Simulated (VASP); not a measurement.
Consider the following.

```
HgSe
1.0
    0.00000     3.13603     3.13603
    3.13603     0.00000     3.13603
    3.13603     3.13603     0.00000
Hg Se
1 1
Direct
  0.00000   0.00000   0.00000
  0.25000   0.25000   0.25000
```

These are SCAN meta-GGA, VASP's PBE PAW potentials (set 64) (plane waves; VASP 6.6.1) values and carry that method's errors. Run with 520 eV cut-off, 10×10×10 Γ-centred mesh, first-order Methfessel-Paxton smearing of 0.10 eV, potentials Hg Se.

Unless said otherwise, spin-orbit coupling is left out, though it shifts the bands of the heavy elements here.

What does the run give for the energy per atom (σ→0), pressure, band gap (on the k-mesh) with the smallest direct gap where there is one?

```
Item                                                         Value
------------------------  ----------------------------------------
band gap (on the k-mesh)  none (metal, semimetal or under 0.01 eV)
energy per atom (σ→0)                              -44.276 eV/atom
pressure                                                -25.8 kbar
```

Only differences to runs with the same potentials and settings are physical.

The compound is HgSe in the zinc blende structure. This cell is one point of a volume scan, at 1.06 of the reference volume.
